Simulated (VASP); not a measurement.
From an unnamed-code input to VASP: ScAlN₂ (distorted ordered alloy on wurtzite lattice)

Unnamed-code input

```yaml
crystal:
  lattice:
    - [3.3386, -0.0462, 0.1183]
    - [-1.7094, 2.9613, -0.1014]
    - [0.1839, -0.0759, 5.3605]
  atoms:
    - { symbol: Al, position: [0.3501, 0.6227, 0.9565] }
    - { symbol: Sc, position: [0.6362, 0.3174, 0.4768] }
    - { symbol: "N", position: [0.3138, 0.6818, 0.3572] }
    - { symbol: "N", position: [0.6873, 0.3275, 0.9058] }
kpoints:
  mp_grid: { grid: [8, 8, 4] }
hamiltonian:
  xc: pbe
scf:
  occupations: { method: fermi_dirac, width: 0.02 }
  n_extra_bands: 5
output:
  forces: true
  stress: true
  eigenvalues: true
```

**Question.** Translate this input to VASP.

**Answer.** 

INCAR

```
LCHARG = .FALSE.
LREAL = .FALSE.
LASPH = .TRUE.
NSW = 0
SIGMA = 0.02
NELM = 120
PREC = Accurate
ENCUT = 520
NBANDS = 20
LWAVE = .FALSE.
GGA = PE
EDIFF = 1E-7
ISMEAR = -1
ISIF = 2
IBRION = -1
```

KPOINTS

```
KPOINTS created by Atomic Simulation Environment
0
Gamma
8 8 4
0 0 0
```

POSCAR

```
Al Sc N
 1.0000000000000000
     3.3386000000000000   -0.0462000000000000    0.1183000000000000
    -1.7094000000000000    2.9613000000000000   -0.1014000000000000
     0.1839000000000000   -0.0759000000000000    5.3605000000000000
 Al  Sc  N
   1   1   2
Cartesian
  0.2803008300000001  1.7552285400000001  5.1055932999999998
  1.6691372799999999  0.8743350600000001  2.5989645000000001
 -0.0521271599999998  1.9774052999999998  1.8827586200000002
  1.9013679000000001  0.8693222700000001  4.9036399900000003
```

VASP ran with the recommended PBE PAW datasets (24 valence electrons in the cell). Other inputs would serve too.

```tsv
	unnamed code	VASP
gap between bands v and c on the k mesh	2.11 eV	2.11 eV
least direct gap on the k mesh	2.54 eV	2.55 eV
pressure	-4.9 GPa	-4.6 GPa
largest force	3.21 eV/Å	3.21 eV/Å
```

Datasets and cutoffs are each program's own. VASP's cell holds 24 valence electrons and the unnamed code's 24. The unnamed code's stress includes a Pulay correction; VASP's doesn't.

The PBE single point behind this (4 atoms in its input) needed 2.5 min on one MPI rank of Intel Xeon Platinum 8488C. The command was `mpirun -np 1 vasp_std`. The host was shared, so the time is rough.
